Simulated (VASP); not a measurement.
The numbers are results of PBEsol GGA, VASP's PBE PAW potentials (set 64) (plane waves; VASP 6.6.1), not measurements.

The input files of a VASP run:

### INCAR
```
# general
SYSTEM  = MoTe2
PREC    = Accurate
ENCUT   = 500
LREAL   = .FALSE.
LASPH   = .TRUE.

# electronic loop
EDIFF   = 1E-6
NELM    = 100
ALGO    = Normal
LMAXMIX = 4

# smearing
ISMEAR  = 0
SIGMA   = 0.05

# functional
GGA     = PS

# ions
IBRION  = 2
NSW     = 40
ISIF    = 3
EDIFFG  = -0.02
PSTRESS = 50

# output
LWAVE   = .FALSE.
LCHARG  = .FALSE.
```

### KPOINTS
```
Automatic
0
G
8 8 2
```

**POSCAR**
```
MoTe2
1
    1.7122369543    -2.9656807710    -0.0000000000
    1.7122369543     2.9656807710     0.0000000000
    0.0000000000     0.0000000000    13.2643647396
Te Mo
4 2
Direct
  0.3333330000   0.6666670000   0.8870564314
  0.6666670000   0.3333330000   0.3870564314
  0.6666670000   0.3333330000   0.1129435686
  0.3333330000   0.6666670000   0.6129435686
  0.3333330000   0.6666670000   0.2500000000
  0.6666670000   0.3333330000   0.7500000000
```

POTCAR, in this order: Te Mo_sv (PBE.64 set). Program: vasp_std.

Without a dispersion term in the relaxation, distances and binding between the weakly bound layers, chains or molecules are unreliable, and so is what depends on them.

Task: What does the run give for the energy per atom (σ→0)?

Result: 
| Item | Value |
|---|---|
| energy per atom (σ→0) | -6.536 eV/atom |

File OSZICAR:
```
...
DAV:  11    -0.392158747338E+02   -0.14750E-03   -0.28266E-03  1541   0.264E-01    0.470E-01
DAV:  12    -0.392158281067E+02    0.46627E-04   -0.52821E-04  1499   0.943E-02    0.295E-01
DAV:  13    -0.392157480532E+02    0.80053E-04   -0.17691E-04  1573   0.723E-02    0.167E-01
DAV:  14    -0.392157379235E+02    0.10130E-04   -0.30689E-05  1400   0.214E-02    0.106E-01
DAV:  15    -0.392157354166E+02    0.25069E-05   -0.38014E-06  1325   0.957E-03    0.661E-02
DAV:  16    -0.392157317397E+02    0.36769E-05   -0.87298E-06  1264   0.133E-02    0.348E-02
DAV:  17    -0.392157310118E+02    0.72783E-06   -0.16727E-06   789   0.642E-03
   1 F= -.35011717E+02 E0= -.35011717E+02  d E =-.350117E+02
```

The compound is MoTe2 in the 2H layered structure. It was relaxed first under an external pressure of 5 GPa. With PSTRESS set, F and E0 in the last line of OSZICAR include the pressure–volume term: they are the enthalpy of the cell, not its energy.
